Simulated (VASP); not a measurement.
# NaAuF3 (Pm-3m) in VASP: relaxation of cell and atoms with PBEsol+D4

Aim: the relaxation of cell and atoms of NaAuF3 with PBEsol+D4.

Program: VASP 6.6.1. These are calculated values, not measurements. Logs are shortened: lines on timing, memory, paths and dates and some standing lists are left out, and cuts for length are marked.

**1. The cell of the first run**

It takes space group Pm-3m (No. 221, cubic). Conventional cell: a = 4.150 Å, b = 4.150 Å, c = 4.150 Å, α = 90.00°, β = 90.00°, γ = 90.00°. Na (site symmetry m-3m) has 12 F at 2.93 Å and 8 Au at 3.59 Å within 3.9 Å. Au (site symmetry m-3m) has 6 F at 2.08 Å within 2.7 Å. Within 2.7 Å of F (site symmetry 4/mmm) lie 2 Au at 2.08 Å.

**2. Relaxation of cell and atoms, PBEsol+D4**

Input file INCAR:

```
ALGO = Normal
EDIFF = 1E-6
EDIFFG = -0.01
ENCUT = 600
GGA = PS
IBRION = 2
ISIF = 3
ISMEAR = 1
IVDW = 13
LASPH = T
LCHARG = F
LREAL = F
LWAVE = F
NELM = 60
NSW = 80
PREC = Accurate
SIGMA = 0.1
```

Input file KPOINTS:

```
k-points
0
Gamma
  4 4 4
```

Input file POSCAR:

```
NaAuF3
1.0
    4.1500000000      0.0000000000      0.0000000000
    0.0000000000      4.1500000000      0.0000000000
    0.0000000000      0.0000000000      4.1500000000
Na Au F
1 1 3
Direct
    0.0000000000      0.0000000000      0.0000000000
    0.5000000000      0.5000000000      0.5000000000
    0.5000000000      0.5000000000      0.0000000000
    0.0000000000      0.5000000000      0.5000000000
    0.5000000000      0.0000000000      0.5000000000
```

Potentials or basis: VASP PAW PBE potentials, release 64 (Na_pv, Au, F).

The run is started by

```console
$ cat potpaw_PBE.64/Na_pv/POTCAR potpaw_PBE.64/Au/POTCAR potpaw_PBE.64/F/POTCAR > POTCAR
$ mpirun -np 1 vasp_std > vasp.out
```

OUTCAR:

```text
EDIFF = 1E-6
   EDIFFG = -0.01
   ENCUT = 600
   GGA = PS
   IBRION = 2
   ISIF = 3
   ISMEAR = 1
   IVDW = 13
   LASPH = T
   LREAL = F
   NELM = 60
   NSW = 80
   PREC = Accurate

 ion  position               nearest neighbor table
   1  0.000  0.000  0.000-
   2  0.500  0.500  0.500-   3 2.08   4 2.08   5 2.08   3 2.08   5 2.08   4 2.08
   3  0.500  0.500  0.000-   2 2.08   2 2.08
   4  0.000  0.500  0.500-   2 2.08   2 2.08
   5  0.500  0.000  0.500-   2 2.08   2 2.08

  LATTYP: Found a simple cubic cell.
 ALAT       =     4.1500000000

  Lattice vectors:

 A1 = (   4.1500000000,   0.0000000000,   0.0000000000)
 A2 = (   0.0000000000,   4.1500000000,   0.0000000000)
 A3 = (   0.0000000000,   0.0000000000,   4.1500000000)

Analysis of symmetry for initial positions (statically):
=====================================================================
 Subroutine PRICEL returns:
 Original cell was already a primitive cell.

 Routine SETGRP: Setting up the symmetry group for a
 simple cubic supercell.

 Subroutine GETGRP returns: Found 48 space group operations
 (whereof 48 operations were pure point group operations)
 out of a pool of 48 trial point group operations.

The static configuration has the point symmetry O_h .

Analysis of symmetry for dynamics (positions and initial velocities):
=====================================================================
 Subroutine PRICEL returns:
 Original cell was already a primitive cell.

 Routine SETGRP: Setting up the symmetry group for a
 simple cubic supercell.

 Subroutine GETGRP returns: Found 48 space group operations
 (whereof 48 operations were pure point group operations)
 out of a pool of 48 trial point group operations.

The dynamic configuration has the point symmetry O_h .

 Subroutine INISYM returns: Found 48 space group operations
 (whereof 48 operations are pure point group operations),
 and found     1 'primitive' translations

----------------------------------------------------------------------------------------

                                     Primitive cell

  volume of cell :      71.4734

  direct lattice vectors                    reciprocal lattice vectors
     4.150000000  0.000000000  0.000000000     0.240963855  0.000000000  0.000000000
     0.000000000  4.150000000  0.000000000     0.000000000  0.240963855  0.000000000
     0.000000000  0.000000000  4.150000000     0.000000000  0.000000000  0.240963855

  length of vectors
     4.150000000  4.150000000  4.150000000     0.240963855  0.240963855  0.240963855

  position of ions in fractional coordinates (direct lattice)
     0.000000000  0.000000000  0.000000000
     0.500000000  0.500000000  0.500000000
     0.500000000  0.500000000  0.000000000
     0.000000000  0.500000000  0.500000000
     0.500000000  0.000000000  0.500000000

  ion indices of the primitive-cell ions
   primitive index   ion index
                 1           1
                 2           2
                 3           3
                 4           4
                 5           5

----------------------------------------------------------------------------------------

 KPOINTS: k-points

Automatic generation of k-mesh.
 Grid dimensions read from file:
 generate k-points for:    4    4    4

 Generating k-lattice:

  Cartesian coordinates                     Fractional coordinates (reciprocal lattice)
     0.060240964  0.000000000  0.000000000     0.250000000  0.000000000  0.000000000
     0.000000000  0.060240964  0.000000000     0.000000000  0.250000000  0.000000000
     0.000000000  0.000000000  0.060240964     0.000000000  0.000000000  0.250000000

  Length of vectors
     0.060240964  0.060240964  0.060240964

  Shift w.r.t. Gamma in fractional coordinates (k-lattice)
     0.000000000  0.000000000  0.000000000

 Subroutine IBZKPT returns following result:
 ===========================================

 Found     10 irreducible k-points:

 Following reciprocal coordinates:
            Coordinates               Weight
  0.000000  0.000000  0.000000      1.000000
  0.250000  0.000000  0.000000      6.000000
  0.500000  0.000000  0.000000      3.000000
  0.250000  0.250000  0.000000     12.000000
  0.500000  0.250000  0.000000     12.000000
  0.500000  0.500000  0.000000      3.000000
  0.250000  0.250000  0.250000      8.000000
  0.500000  0.250000  0.250000     12.000000
  0.500000  0.500000  0.250000      6.000000
  0.500000  0.500000  0.500000      1.000000
   k-points           NKPTS =     10   k-points in BZ     NKDIM =     10   number of bands    NBANDS=     23
   number of dos      NEDOS =    301   number of ions     NIONS =      5
   total plane-waves  NPLWV =  46656
   dimension x,y,z NGX =    36 NGY =   36 NGZ =   36
   dimension x,y,z NGXF=    72 NGYF=   72 NGZF=   72
   ions per type =               1   1   3
   NGX,Y,Z   is equivalent  to a cutoff of  14.42, 14.42, 14.42 a.u.
   NGXF,Y,Z  is equivalent  to a cutoff of  28.84, 28.84, 28.84 a.u.
 SYSTEM =  unknown system
   PREC   = accura    normal or accurate (medium, high low for compatibility)
   ISTART =      0    job   : 0-new  1-cont  2-samecut
   ICHARG =      2    charge: 1-file 2-atom 10-const
   ISPIN  =      1    spin polarized calculation?
   LNONCOLLINEAR =      F non collinear calculations
   LSORBIT =      F    spin-orbit coupling
   LASPH  =      T    aspherical Exc in radial PAW
   ENCUT  =  600.0 eV  44.10 Ry    6.64 a.u.   8.29  8.29  8.29*2*pi/ulx,y,z
   NELM   =     60;   NELMIN=  2; NELMDL= -5     # of ELM steps
   EDIFF  = 0.1E-05   stopping-criterion for ELM
   LREAL  =      F    real-space projection
   EDIFFG = -.1E-01   stopping-criterion for IOM
   NSW    =     80    number of steps for IOM
   IBRION =      2    ionic relax: 0-MD 1-quasi-New 2-CG
   NFREE  =      1    steps in history (QN), initial steepest desc. (CG)
   ISIF   =      3    stress and relaxation
   ISYM   =      2    0-nonsym 1-usesym 2-fastsym
   POTIM  = 0.5000    time-step for ionic-motion
   TEBEG  =    0.0;   TEEND  =   0.0 temperature during run
   PSTRESS=    0.0 pullay stress
   NELECT =      39.0000    total number of electrons
   NUPDOWN=      -1.0000    fix difference up-down
   EMIN   =  10.00;   EMAX   =-10.00  energy-range for DOS
   EFERMI =   0.00;   METHOD = LEGACY
   ISMEAR =     1;   SIGMA  =   0.10  broadening in eV -4-tet -1-fermi 0-gaus
   EFERMI_NEDOS =   21; number of points for ismear=-14 and -15
   IALGO  =     38    algorithm
   IMIX   =      4    mixing-type and parameters
     AMIX     =   0.40;   BMIX     =  1.00
     AMIX_MAG =   1.60;   BMIX_MAG =  1.00
  volume/ion in A,a.u.               =      14.29        96.47
  Fermi-wavevector in a.u.,A,eV,Ry     =   1.337770  2.528020 24.349392  1.789630
  Thomas-Fermi vector in A             =   2.466293
   LORBIT       =      0    0 simple, 1 ext, 2 COOP (PROOUT), +10 PAW based schemes
   GGA     = PS    functional components
   LHFCALC =     F    Hartree Fock is set to
   AEXX    =    0.0000 exact exchange contribution
   IVDW    =    13    specifies the selected vdW correction
   LEPSILON=     F    determine dielectric tensor
   LRPA    =     F    only Hartree local field effects (RPA)
 conjugate gradient relaxation of ions
 non-spin polarized calculation
 Methfessel and Paxton  Order N= 1 SIGMA  =   0.10
  energy-cutoff  :      600.00
  volume of cell :       71.47
 maximum number of plane-waves:      2409
 NGX is ok and might be reduce to    36
   NGX = 17   NGY = 17   NGZ = 17

--------------------------------------- Ionic step        1  -------------------------------------------

 number of electron      39.0000005 magnetization

 Free energy of the ion-electron system (eV)
  ---------------------------------------------------
  ext. energy  EPLUGINS =         0.00000000
  ---------------------------------------------------
  free energy    TOTEN  =       -17.61289390 eV

  energy without entropy =      -17.61029096  energy(sigma->0) =      -17.61202625

------------------------ aborting loop because EDIFF is reached ----------------------------------------

  DFT-D4 for vdW energy calculation

  Edisp (eV):   -0.34392

  FORCE on cell =-STRESS in cart. coord.  units (eV):
  Direction    XX          YY          ZZ          XY          YZ          ZX
  --------------------------------------------------------------------------------------
  -------------------------------------------------------------------------------------
  Total       6.92491     6.92491     6.92491    -0.00000     0.00000    -0.00000
  in kB     155.23171   155.23171   155.23171    -0.00000     0.00000    -0.00000
  external pressure =      155.23 kB  Pullay stress =        0.00 kB

 VOLUME and BASIS-vectors are now :
 -----------------------------------------------------------------------------
  energy-cutoff  :      600.00
  volume of cell :       71.47
      direct lattice vectors                 reciprocal lattice vectors
     4.150000000  0.000000000  0.000000000     0.240963855  0.000000000  0.000000000
     0.000000000  4.150000000  0.000000000     0.000000000  0.240963855  0.000000000
     0.000000000  0.000000000  4.150000000     0.000000000  0.000000000  0.240963855
[... 130 lines left out ...]
 POSITION                                       TOTAL-FORCE (eV/Angst)
 -----------------------------------------------------------------------------------
      0.00000      0.00000      0.00000         0.000000      0.000000      0.000000
      2.18253      2.18253      2.18253         0.000000      0.000000      0.000000
      2.18253      2.18253     -0.00000         0.000000      0.000000      0.000000
     -0.00000      2.18253      2.18253        -0.000000      0.000000      0.000000
      2.18253      0.00000      2.18253         0.000000      0.000000      0.000000
 -----------------------------------------------------------------------------------
    total drift:                                0.000000      0.000000      0.000000

  FREE ENERGIE OF THE ION-ELECTRON SYSTEM (eV)
  ---------------------------------------------------
  free  energy   TOTEN  =       -18.5134830781 eV

  energy  without entropy=      -18.5099293055  energy(sigma->0) =      -18.51229849

--------------------------------------- Ionic step        5  -------------------------------------------

 number of electron      38.9999965 magnetization

 Free energy of the ion-electron system (eV)
  ---------------------------------------------------
  ext. energy  EPLUGINS =         0.00000000
  ---------------------------------------------------
  free energy    TOTEN  =       -18.14475367 eV

  energy without entropy =      -18.14119640  energy(sigma->0) =      -18.14356791

 E-fermi :   1.6044     XC(G=0):  -8.7780

 val. band max:        1.3834846585   @ k =   0.5000   0.5000   0.2500
 cond. band min:       1.6356587834   @ k =   0.5000   0.2500   0.0000
 fundamental gap:      0.2521741249
 Fermi energy:         1.6044135706

 k-point     1 :       0.0000    0.0000    0.0000
  band No.  band energies     occupation
      1     -22.5629      2.00000
      2     -22.5629      2.00000
      3     -22.5629      2.00000
      4     -21.6745      2.00000
      5     -21.3473      2.00000
      6     -21.3473      2.00000
[... 15 lines left out ...]
     22       6.6457      0.00000
     23      10.6126      0.00000
[... 258 lines left out ...]
 POSITION                                       TOTAL-FORCE (eV/Angst)
 -----------------------------------------------------------------------------------
      0.00000      0.00000      0.00000         0.000000      0.000000      0.000000
      2.18038      2.18038      2.18038         0.000000      0.000000      0.000000
      2.18038      2.18038     -0.00000         0.000000      0.000000      0.000000
     -0.00000      2.18038      2.18038        -0.000000      0.000000      0.000000
      2.18038      0.00000      2.18038         0.000000      0.000000      0.000000
 -----------------------------------------------------------------------------------
    total drift:                                0.000000      0.000000      0.000000

  FREE ENERGIE OF THE ION-ELECTRON SYSTEM (eV)
  ---------------------------------------------------
  free  energy   TOTEN  =       -18.5135567761 eV

  energy  without entropy=      -18.5099995092  energy(sigma->0) =      -18.51237102

 reached required accuracy - stopping structural energy minimisation
```

Run time: 53 s. Hardware: 1 thread of Intel Xeon Platinum 8375C at 2.90GHz (Ice Lake), shared host; peak memory 0.23 GiB.

What came out:

```yaml
Free_energy: -18.5136 eV
Relaxed_volume: 16.59 Å³/atom
Relaxed_cell: a = 4.361 Å, b = 4.361 Å, c = 4.361 Å, α = 90.00°, β = 90.00°, γ = 90.00°
Space_group_after_relaxing_to_0.1_Å: Pm-3m (No. 221)
Energy_gained_by_relaxing: 111.3 meV/atom
Ionic_steps: 5
Pressure_after_relaxing: 0.1 GPa
Band_gap_on_the_k_mesh: zero (an odd number of electrons rules out a gap without spin polarisation)
Dispersion_energy_per_atom: -0.074 eV
```

The path:
```tsv
step	energy change (eV)	largest force (eV/Å)	pressure (GPa)	volume (Å³)
1	0.0000	0.0000	15.52	71.47
2	-0.5224	0.0000	-2.70	86.78
3	-0.5553	0.0000	-0.62	83.75
4	-0.5567	0.0000	-0.15	83.17
5	-0.5567	0.0000	0.06	82.93
```

Final structure:
```xyz
5
Lattice="4.3608 0.0000 0.0000 0.0000 4.3608 0.0000 0.0000 0.0000 4.3608" Properties=species:S:1:pos:R:3 pbc="T T T"
Na    0.0000    0.0000    0.0000
Au    2.1804    2.1804    2.1804
F     2.1804    2.1804    0.0000
F     0.0000    2.1804    2.1804
F     2.1804    0.0000    2.1804
```

Levels at points of the mesh, in eV from the Fermi level:
| k point | band 16 | band 17 | band 18 | band 19 | band 20 | band 21 | band 22 | band 23 |
| --- | --- | --- | --- | --- | --- | --- | --- | --- |
| (0.00, 0.00, 0.00) | -3.18 | -3.18 | -3.18 | -2.42 | -2.42 | 0.23 | 5.04 | 9.01 |
| (0.50, 0.00, 0.00) | -3.17 | -2.41 | -2.08 | -2.08 | -1.09 | 3.31 | 3.88 | 7.62 |
| (0.50, 0.50, 0.00) | -2.08 | -2.08 | -1.84 | -1.66 | 0.98 | 5.06 | 5.45 | 5.80 |
| (0.50, 0.50, 0.50) | -1.66 | -1.66 | -1.66 | 0.98 | 0.98 | 5.49 | 6.40 | 7.25 |

Caveat: the k points lie up to 0.36 Å⁻¹ apart in the final cell, too coarse for converged energies and pressures of a metal; the volume moved by over 15 % at a fixed basis, so the end points are rough; the PAW data sets were made with another functional, which shifts forces and pressure a little; spin-orbit coupling is left out, which moves the levels of the heavy elements; an odd number of electrons without spin polarisation forces a metal; a magnetic or distorted state may lie lower.
